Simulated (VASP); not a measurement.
Method: PBE GGA, VASP's PBE PAW potentials (set 64) (plane waves; VASP).

The input files of a VASP run:

### POSCAR
```
Ge62Sb
1.0
 11.5673955216   0.0000000000   0.0000000000
  0.0000000000  11.5673955216   0.0000000000
  0.0000000000   0.0000000000  11.5673955216
Ge Sb
62 1
Cart
  5.7630911652   0.0138646444   0.0100647457
  7.2403368782   1.4665041116   1.4684973924
  8.6697058306   2.8989003855   0.0068803979
 10.0938618668   4.3300765295   1.4737182138
  8.6724420760   0.0013977358   2.8932196815
 10.0929057325   1.4698369998   4.3257814433
  0.0032037614  11.5639709248  11.5608134815
  1.4292320708   1.4477052627   1.4454915212
  2.8893101818   2.8753357535   0.0075631808
  4.3630230792   4.3388486396   1.4592435662
  5.7930050029   5.7748507426   0.0029171942
  7.2253777442   7.2043620641   1.4623100516
  8.6915543504   8.6728508550   0.0077322614
 10.1235850044  10.1317719003   1.4419485644
  2.8889276191   0.0119219258   2.8738333154
  4.3628450258   1.4593901992   4.3407220174
  5.8440784839   2.9639335394   2.9647230824
  8.5918632564   5.7196591288   2.9734194931
 10.1028503716   7.2034515875   4.3404772849
  5.7923498279   0.0005903733   5.7745321395
  7.2250829202   1.4629771641   7.2001304818
  8.5894849143   2.9735097292   5.7109907563
 10.1011557863   4.3389969891   7.1974548114
  8.6915317616   0.0147470285   8.6745110875
 10.1204945549   1.4481738463  10.1354080961
 11.5497802568   5.8026855168   0.0126214166
  1.4506095338   7.2295441616   1.4425611482
  2.8844924934   8.6806484803  11.5653339757
  4.3335587551  10.1167206204   1.4418195012
 11.5594868007   2.8981497923   2.8980214971
  1.4540457605   4.3289043590   4.3285375037
  2.8856204163   5.7749354113   2.8797787636
  4.3038884550   7.2622430383   4.2863707357
  5.7882435795   8.6838959942   2.8804210987
  7.2386249534  10.1126561847   4.3281211168
 11.5509326435   0.0157685278   5.8024921562
  1.4501935934   1.4453365192   7.2291032980
  2.8863719928   2.8823069428   5.7754659892
  4.3055031766   4.2895116873   7.2611070634
  7.2776136246   7.2622093807   7.2588189551
  8.6863416493   8.6835289087   5.7767165334
 10.1224500613  10.1180100484   7.2315927404
  2.8838265261  11.5667109747   8.6782621116
  4.3341769491   1.4443821212  10.1121539422
  5.7906591270   2.8822772805   8.6806547140
  7.2380352372   4.3286652066  10.1134031434
  8.6831386375   5.7739199651   8.6777331496
 10.1209198684   7.2285861857  10.1109390696
 11.5558075465   8.6727433292   2.8739740316
  1.4305355902  10.1342705052   4.3344565064
 11.5623976884   5.7736862771   5.7725747730
  1.4201764415   7.2251624773   7.2261178065
  2.8694162013   8.6931694572   5.8185321384
  4.3386940864  10.1420809171   7.2254930561
 11.5523196934   2.8758400203   8.6712240501
  1.4294367107   4.3350034580  10.1312690066
  2.8708975000   5.8196424568   8.6945872220
  4.3397380474   7.2257923358  10.1445254189
  5.7454202508   8.6932228824   8.6937537056
  7.2321372709  10.1335064776  10.1305528784
 11.5665442504   8.6809624877   8.6808302365
  1.4493153459  10.1170142819  10.1162178019
  6.0146565186   5.5523473749   5.5500231243
```

**KPOINTS**
```
Automatic mesh
0
Gamma
1 1 1
0 0 0
```

### INCAR
```
SYSTEM = Ge62Sb
PREC = Normal; ENCUT = 400; LREAL = Auto
LASPH = T; ISYM = 0; NELECT = 255.0
EDIFF = 1E-6; NELM = 100; NELMIN = 4
ALGO = Fast; LMAXMIX = 4
ISMEAR = 0; SIGMA = 0.05
GGA = PE
ISPIN = 2; MAGMOM = 63*0.0476; NUPDOWN = 3
LWAVE = F; LCHARG = F; LORBIT = 11
LHYPERFINE = T
```

POTCAR, in this order: Ge Sb (PBE.64 set). Program: vasp_gam. Read from the step before: WAVECAR.

What VASP printed:

OUTCAR:
```
 ion  position               nearest neighbor table
   1  0.498  0.001  0.001-  44 2.50  29 2.50  60 2.52   2 2.53
   2  0.626  0.127  0.127-   5 2.50   3 2.50   1 2.53  17 2.54
   3  0.749  0.251  0.001-  46 2.50   4 2.50   2 2.50  25 2.51
   4  0.873  0.374  0.127-  30 2.50   3 2.50  26 2.53  18 2.54
   5  0.750  0.000  0.250-   6 2.50   2 2.50  35 2.50  14 2.51
   6  0.873  0.127  0.374-   5 2.50  30 2.50  36 2.53  22 2.54
   7  0.000  1.000  0.999-  25 2.50  14 2.50   8 2.50  62 2.50
   8  0.124  0.125  0.125-  15 2.50   9 2.50   7 2.50  30 2.51
   9  0.250  0.249  0.001-   8 2.50  44 2.51  56 2.52  10 2.53
  10  0.377  0.375  0.126-  11 2.50  32 2.50  17 2.52   9 2.53
  11  0.501  0.499  0.000-  12 2.49  10 2.50  58 2.50  46 2.51
  12  0.625  0.623  0.126-  11 2.49  34 2.50  18 2.52  13 2.53
  13  0.751  0.750  0.001-  14 2.50  48 2.50  60 2.52  12 2.53
  14  0.875  0.876  0.125-  49 2.50  13 2.50   7 2.50   5 2.51
  15  0.250  0.001  0.248-   8 2.50  29 2.51  50 2.52  16 2.53
  16  0.377  0.126  0.375-  20 2.50  38 2.50  17 2.52  15 2.53
  17  0.505  0.256  0.256-  10 2.52  16 2.52   2 2.54
  18  0.743  0.494  0.257-  19 2.52  12 2.52   4 2.54
  19  0.873  0.623  0.375-  51 2.50  41 2.50  18 2.52  49 2.53
  20  0.501  0.000  0.499-  21 2.49  16 2.50  54 2.50  35 2.51
  21  0.625  0.126  0.622-  20 2.49  45 2.50  22 2.52  24 2.53
  22  0.743  0.257  0.494-  23 2.52  21 2.52   6 2.54
  23  0.873  0.375  0.622-  51 2.49  47 2.50  22 2.52  55 2.53
  24  0.751  0.001  0.750-  25 2.50  42 2.50  60 2.52  21 2.53
...
```

**OSZICAR**
```
       N       E                     dE             d eps       ncg     rms          rms(c)
DAV:   1    -0.267348138109E+03   -0.26735E+03   -0.28657E-05   832   0.110E-02    0.431E-03
RMM:   2    -0.267348136522E+03    0.15864E-05   -0.77850E-06   628   0.434E-03    0.188E-03
RMM:   3    -0.267348136523E+03   -0.21009E-09   -0.18929E-06   483   0.201E-03    0.130E-03
RMM:   4    -0.267348136520E+03    0.23028E-08   -0.40773E-07   318   0.893E-04
   1 F= -.26734814E+03 E0= -.26734775E+03  d E =-.772616E-03  mag=     3.0000
```

File OUTCAR:
```
------------------------ aborting loop because EDIFF is reached ----------------------------------------
  FORCE on cell =-STRESS in cart. coord.  units (eV):
  Direction    XX          YY          ZZ          XY          YZ          ZX
  --------------------------------------------------------------------------------------
  Total       34.9756467     34.9403754     34.9243856      1.1530127     -1.1530892      1.1849325
  in kB       36.2050857     36.1685745     36.1520226      1.1935426     -1.1936218      1.2265844
  external PRESSURE =      36.1752276 kB  Pullay stress =       0.0000000 kB
  volume of cell :     1547.77
      direct lattice vectors                 reciprocal lattice vectors
    11.567395522  0.000000000  0.000000000     0.086449884  0.000000000  0.000000000
     0.000000000 11.567395522  0.000000000     0.000000000  0.086449884  0.000000000
     0.000000000  0.000000000 11.567395522     0.000000000  0.000000000  0.086449884
 POSITION                                       TOTAL-FORCE (eV/Angst)
 -----------------------------------------------------------------------------------
      5.76309      0.01386      0.01006        -0.001615     -0.003780      0.007731
      7.24034      1.46650      1.46850        -0.009920      0.008605     -0.003239
      8.66971      2.89890      0.00688        -0.001573     -0.002259      0.020077
     10.09386      4.33008      1.47372        -0.003233      0.007487     -0.002339
      8.67244      0.00140      2.89322        -0.004933      0.010884      0.005656
     10.09291      1.46984      4.32578         0.002813      0.006529      0.003897
      0.00320     11.56397     11.56081         0.014354     -0.009580     -0.005124
      1.42923      1.44771      1.44549         0.005482      0.006007      0.000250
      2.88931      2.87534      0.00756        -0.001157      0.003515      0.002032
      4.36302      4.33885      1.45924         0.005878      0.000120     -0.005192
      5.79301      5.77485      0.00292         0.001239     -0.005768     -0.002168
      7.22538      7.20436      1.46231        -0.002332     -0.004774     -0.005854
      8.69155      8.67285      0.00773        -0.007293      0.004544      0.000490
     10.12359     10.13177      1.44195        -0.014876     -0.003340      0.005512
      2.88893      0.01192      2.87383         0.005213     -0.006494      0.008657
      4.36285      1.45939      4.34072         0.006395     -0.003161     -0.004504
      5.84408      2.96393      2.96472         0.010446      0.007967      0.013952
      8.59186      5.71966      2.97342        -0.002677     -0.002574      0.006976
     10.10285      7.20345      4.34048         0.009426     -0.006153     -0.003617
      5.79235      0.00059      5.77453         0.000018     -0.002102     -0.005719
      7.22508      1.46298      7.20013         0.002668     -0.002424      0.000674
      8.58948      2.97351      5.71099        -0.002863     -0.000132     -0.002507
     10.10116      4.33900      7.19745         0.000046     -0.001671     -0.003002
      8.69153      0.01475      8.67451        -0.011646     -0.005297     -0.005367
     10.12049      1.44817     10.13541        -0.009926      0.007706     -0.004523
     11.54978      5.80269      0.01262         0.003356     -0.002931      0.003130
      1.45061      7.22954      1.44256        -0.004866      0.000281     -0.000812
      2.88449      8.68065     11.56533         0.001122      0.001651      0.007732
      4.33356     10.11672      1.44182         0.002466      0.009771      0.002583
     11.55949      2.89815      2.89802        -0.015596      0.001400      0.004516
      1.45405      4.32890      4.32854        -0.003253     -0.000379     -0.003238
      2.88562      5.77494      2.87978        -0.006689     -0.000974     -0.006652
      4.30389      7.26224      4.28637        -0.003706     -0.000843     -0.012611
      5.78824      8.68390      2.88042         0.007218      0.003956     -0.005515
      7.23862     10.11266      4.32812        -0.002249      0.003905     -0.006897
     11.55093      0.01577      5.80249         0.002465     -0.003532     -0.006964
      1.45019      1.44534      7.22910        -0.004937      0.000263      0.005069
      2.88637      2.88231      5.77547        -0.007011     -0.007197      0.000051
      4.30550      4.28951      7.26111        -0.004771     -0.011988      0.000929
      7.27761      7.26221      7.25882         0.009244      0.000901      0.007471
      8.68634      8.68353      5.77672         0.003591      0.003339     -0.001674
     10.12245     10.11801      7.23159         0.002197      0.000536      0.007133
      2.88383     11.56671      8.67826        -0.000132     -0.005311     -0.001227
      4.33418      1.44438     10.11215        -0.004347     -0.006161      0.000091
      5.79066      2.88228      8.68065         0.003421     -0.006194      0.004922
      7.23804      4.32867     10.11340        -0.003972     -0.000234     -0.001284
      8.68314      5.77392      8.67773         0.006390      0.000693      0.001254
     10.12092      7.22859     10.11094        -0.000999      0.003665      0.003521
     11.55581      8.67274      2.87397         0.001040      0.001795      0.009963
      1.43054     10.13427      4.33446         0.006507     -0.007850      0.003558
     11.56240      5.77369      5.77257         0.004890     -0.000305     -0.000829
      1.42018      7.22516      7.22612         0.006208      0.004751      0.002673
      2.86942      8.69317      5.81853         0.007926     -0.000694     -0.001970
      4.33869     10.14208      7.22549        -0.007930     -0.005223      0.004176
     11.55232      2.87584      8.67122         0.003184      0.010447     -0.001883
      1.42944      4.33500     10.13127         0.005567      0.004030     -0.002313
      2.87090      5.81964      8.69459         0.007886      0.000072     -0.007429
      4.33974      7.22579     10.14453        -0.006319      0.001334     -0.007501
      5.74542      8.69322      8.69375         0.008581     -0.002054     -0.007788
      7.23214     10.13351     10.13055        -0.005129     -0.002329     -0.000636
     11.56654      8.68096      8.68083        -0.000520      0.006956     -0.004286
      1.44932     10.11701     10.11622         0.002963     -0.003133     -0.010117
      6.01466      5.55235      5.55002        -0.003736      0.003732      0.000103
 -----------------------------------------------------------------------------------
    total drift:                               -0.042194      0.037300     -0.008336
  FREE ENERGIE OF THE ION-ELECTRON SYSTEM (eV)
  ---------------------------------------------------
  free  energy   TOTEN  =      -267.3481365203 eV

  energy  without entropy=     -267.3473639048  energy(sigma->0) =     -267.34775021

 total charge

# of ion       s       p       d       tot
------------------------------------------
    1        1.141   1.200   0.052   2.394
    2        1.156   1.197   0.050   2.403
    3        1.156   1.213   0.054   2.423
    4        1.156   1.196   0.050   2.402
    5        1.156   1.213   0.054   2.423
    6        1.156   1.196   0.050   2.402
    7        1.153   1.208   0.053   2.414
    8        1.152   1.212   0.053   2.417
    9        1.149   1.193   0.052   2.394
   10        1.155   1.196   0.051   2.403
   11        1.152   1.215   0.053   2.420
   12        1.155   1.196   0.051   2.402
   13        1.149   1.193   0.052   2.394
   14        1.152   1.212   0.053   2.417
   15        1.149   1.194   0.052   2.395
   16        1.155   1.197   0.051   2.403
   17        1.211   1.062   0.038   2.311
   18        1.212   1.060   0.038   2.310
   19        1.155   1.197   0.051   2.403
   20        1.152   1.215   0.053   2.420
   21        1.155   1.196   0.051   2.402
...
```
(Selected blocks of OUTCAR.)

The cell is charged, with a uniform compensating background. Its total energy and pressure are uncorrected for this and don't compare with a neutral cell's: the pressure printed is no measure of the real stress.  The supercell is sampled at Γ alone, which is coarse: total energies, pressure and levels can be off, energies of defects by several tenths of an eV.

The cell is a supercell with a defect, built from Ge (diamond): Sb_Ge-vac_Ge, charge -2.  Its total moment is held at 3 μB by NUPDOWN, a high-spin state whose spin is spread thinly over the host's atoms, not localised at the defect, and that need not be the ground state: with an odd number of electrons, 1 μB is possible too.
